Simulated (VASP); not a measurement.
Level of theory: LDA (Ceperley-Alder, Perdew-Zunger), VASP's LDA PAW potentials (set 64) (plane waves; VASP).

VASP input:

POSCAR:
```
YN
3.4099310
  0.0000000000   0.7071068572   0.7071068572
  0.7071068572   0.0000000000   0.7071068572
  0.7071068572   0.7071068572   0.0000000000
Y N
1 1
Direct
  0.0000000000   0.0000000000   0.0000000000
  0.5000000000   0.5000000000   0.5000000000
```

File KPOINTS:
```
Automatic mesh
0
Gamma
13 13 13
0 0 0
```

INCAR:
```
ALGO  =  Normal
EDIFF  =  1E-7
ENCUT  =  520
ISIF  =  2
ISMEAR  =  1
LASPH  =  .TRUE.
LCHARG  =  .FALSE.
LMAXMIX  =  4
LREAL  =  .FALSE.
LWAVE  =  .FALSE.
NELM  =  100
PREC  =  Accurate
SIGMA  =  0.1
SYSTEM  =  YN
```

POTCAR, in this order: Y_sv N (LDA.64 set). Program: vasp_std.

What VASP printed:

### OSZICAR
```
       N       E                     dE             d eps       ncg     rms          rms(c)
DAV:   1     0.551738144938E+02    0.55174E+02   -0.88303E+03  2016   0.135E+03
DAV:   2    -0.205643569460E+02   -0.75738E+02   -0.69542E+02  2752   0.251E+02
DAV:   3    -0.234541943178E+02   -0.28898E+01   -0.28690E+01  2600   0.433E+01
DAV:   4    -0.235357577654E+02   -0.81563E-01   -0.81543E-01  2632   0.676E+00
DAV:   5    -0.235372990989E+02   -0.15413E-02   -0.15412E-02  2568   0.751E-01    0.349E+01
DAV:   6    -0.201587733043E+02    0.33785E+01   -0.17871E+01  2276   0.309E+01    0.361E+01
DAV:   7    -0.199293498808E+02    0.22942E+00   -0.12738E+00  2528   0.844E+00    0.256E+01
DAV:   8    -0.198964102764E+02    0.32940E-01   -0.27076E-01  2432   0.462E+00    0.745E+00
DAV:   9    -0.198876202272E+02    0.87900E-02   -0.32908E-02  2384   0.160E+00    0.737E-01
DAV:  10    -0.198877033827E+02   -0.83156E-04   -0.68608E-04  2532   0.244E-01    0.593E-01
DAV:  11    -0.198877830221E+02   -0.79639E-04   -0.37310E-04  2228   0.215E-01    0.803E-02
DAV:  12    -0.198877806861E+02    0.23360E-05   -0.12461E-05  2808   0.335E-02    0.399E-02
DAV:  13    -0.198877805332E+02    0.15293E-06   -0.19527E-06  2840   0.926E-03    0.127E-02
DAV:  14    -0.198877805190E+02    0.14172E-07   -0.44426E-07  2348   0.535E-03
   1 F= -.19887781E+02 E0= -.19887780E+02  d E =-.583087E-06
```

File OUTCAR:
```
------------------------ aborting loop because EDIFF is reached ----------------------------------------
  FORCE on cell =-STRESS in cart. coord.  units (eV):
  Direction    XX          YY          ZZ          XY          YZ          ZX
  --------------------------------------------------------------------------------------
  Total       -0.0212172     -0.0212172     -0.0212172      0.0000000      0.0000000      0.0000000
  in kB       -1.2124868     -1.2124868     -1.2124868      0.0000000      0.0000000      0.0000000
  external PRESSURE =      -1.2124868 kB  Pullay stress =       0.0000000 kB
  volume of cell :       28.04
      direct lattice vectors                 reciprocal lattice vectors
     0.000000000  2.411185593  2.411185593    -0.207366866  0.207366866  0.207366866
     2.411185593  0.000000000  2.411185593     0.207366866 -0.207366866  0.207366866
     2.411185593  2.411185593  0.000000000     0.207366866  0.207366866 -0.207366866
 POSITION                                       TOTAL-FORCE (eV/Angst)
 -----------------------------------------------------------------------------------
      0.00000      0.00000      0.00000        -0.000000     -0.000000     -0.000000
      2.41119      2.41119      2.41119         0.000000      0.000000      0.000000
 -----------------------------------------------------------------------------------
    total drift:                                0.000000      0.000000      0.000000
  FREE ENERGIE OF THE ION-ELECTRON SYSTEM (eV)
  ---------------------------------------------------
  free  energy   TOTEN  =       -19.8877805190 eV

  energy  without entropy=      -19.8877799360  energy(sigma->0) =      -19.88778032
```
(Selected blocks of OUTCAR.)

### OUTCAR
```
 val. band max:        4.1867623967   @ k =   0.0000   0.0000   0.0000

 cond. band min:       4.2300291766   @ k =   0.4615   0.4615   0.0000


 Fermi energy:         4.1872271469

 k-point     1 :       0.0000    0.0000    0.0000
  band No.  band energies     occupation
      1     -36.1804      2.00000
      2     -15.9093      2.00000
      3     -15.9093      2.00000
      4     -15.9093      2.00000
      5      -8.6141      2.00000
      6       4.1868      1.00788
      7       4.1868      1.00787
      8       4.1868      1.00787
      9       7.2993      0.00000
     10       7.2993      0.00000
     11       7.2993      0.00000
     12       8.7174      0.00000

 k-point     2 :       0.0769    0.0000    0.0000
  band No.  band energies     occupation
      1     -36.1720      2.00000
      2     -16.0005      2.00000
      3     -15.9149      2.00000
      4     -15.9149      2.00000
      5      -8.4918      2.00000
      6       3.7859      2.00000
      7       3.9596      2.00594
      8       3.9596      2.00594
      9       7.3585      0.00000
     10       7.4564      0.00000
     11       7.4564      0.00000
     12       9.0662      0.00000

 k-point     3 :       0.1538    0.0000    0.0000
  band No.  band energies     occupation
      1     -36.1486      2.00000
      2     -16.2408      2.00000
      3     -15.9305      2.00000
      4     -15.9305      2.00000
      5      -8.1620      2.00000
      6       2.8993      2.00000
      7       3.4395      2.00000
      8       3.4395      2.00000
      9       7.4942      0.00000
     10       7.8856      0.00000
     11       7.8856      0.00000
     12       9.9058      0.00000

 k-point     4 :       0.2308    0.0000    0.0000
  band No.  band energies     occupation
      1     -36.1154      2.00000
      2     -16.5541      2.00000
      3     -15.9523      2.00000
      4     -15.9523      2.00000
      5      -7.7117      2.00000
      6       1.9144      2.00000
...
```

The compound is YN in the rock salt structure. It was relaxed first.
